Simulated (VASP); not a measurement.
Computed with PBE GGA, VASP's PBE PAW potentials (set 64) (plane waves; VASP).

A VASP calculation is set up with these files.

**POSCAR**
```
Nb(100) slab
1
    3.3086105920     0.0000000000     0.0000000000
    0.0000000000     3.3086105920     0.0000000000
    0.0000000000     0.0000000000    24.9649708303
Nb
6
Direct
  0.5000000000   0.0000000000   0.3414653481
  0.0000000000   0.5000000000   0.3999987767
  0.5000000000   1.0000000000   0.4647402641
  0.0000000000   0.5000000000   0.5352597359
  0.5000000000   0.0000000000   0.6000012233
  1.0000000000   0.5000000000   0.6585346519
```

KPOINTS:
```
K-points
0
Gamma
8 8 1
```

INCAR:
```
SYSTEM = Nb(100) slab
PREC = Normal
ENCUT = 400
EDIFF = 1E-6
NELM = 100
ALGO = Normal
LREAL = .FALSE.
LASPH = .TRUE.
ISMEAR = 1
SIGMA = 0.1
GGA = PE
LMAXMIX = 4
LWAVE = .FALSE.
LCHARG = .FALSE.
NELMIN = 4
LDIPOL = .TRUE.
IDIPOL = 3
DIPOL = 0.5 0.5 0.5
LVHAR = .TRUE.
LORBIT = 11
```

POTCAR, in this order: Nb_sv (PBE.64 set). Program: vasp_std. Read from the step before: WAVECAR.

**Question.** Predict the energy per atom (σ→0), band gap (on the k-mesh).

**Answer.** 
The energy per atom (σ→0) comes out as -9.683 eV/atom and the band gap (on the k-mesh) is none (metal, semimetal or under 0.01 eV).

File OSZICAR:
```
       N       E                     dE             d eps       ncg     rms          rms(c)
DAV:   1    -0.581000348583E+02   -0.58100E+02   -0.49235E-04  2224   0.105E-01    0.591E-02
DAV:   2    -0.581021355409E+02   -0.21007E-02   -0.11719E-02  2136   0.532E-01    0.242E-01
DAV:   3    -0.580998479921E+02    0.22875E-02   -0.72218E-03  2120   0.452E-01    0.106E-02
DAV:   4    -0.580998780301E+02   -0.30038E-04   -0.25429E-04  1968   0.442E-02    0.390E-03
DAV:   5    -0.580998793683E+02   -0.13383E-05   -0.10749E-05  1504   0.141E-02    0.206E-03
DAV:   6    -0.580998795074E+02   -0.13912E-06   -0.85344E-07  1130   0.545E-03
   1 F= -.58099880E+02 E0= -.58099250E+02  d E =-.188947E-02
```

The cell is a thin slab with vacuum, built from Nb (bcc): (100) face.
